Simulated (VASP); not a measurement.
Level of theory: LDA (Ceperley-Alder, Perdew-Zunger), VASP's LDA PAW potentials (set 64) (plane waves; VASP). For the first row: Run with 520 eV cut-off, 7×7×6 Γ-centred mesh, Gaussian smearing of 0.050 eV, potentials Li_sv N.

| system | energy (eV/atom) |
|---|---|
| Li3N (alpha) | -4.3068 |
| Li atom | -0.2356 |
| N atom | -2.8870 |

Atoms are spin-polarised in a large box without symmetry, with the spin fixed by Hund's rule, and may not be in the lowest state of each functional; no zero-point energy is added.

Task: What is the cohesive energy per atom of Li3N?

Result: The references average (3×(-0.2356) + 1×(-2.8870))/4 = -0.8984 eV, so the cohesive energy is -0.8984 − (-4.3068) = 3.408 eV/atom.
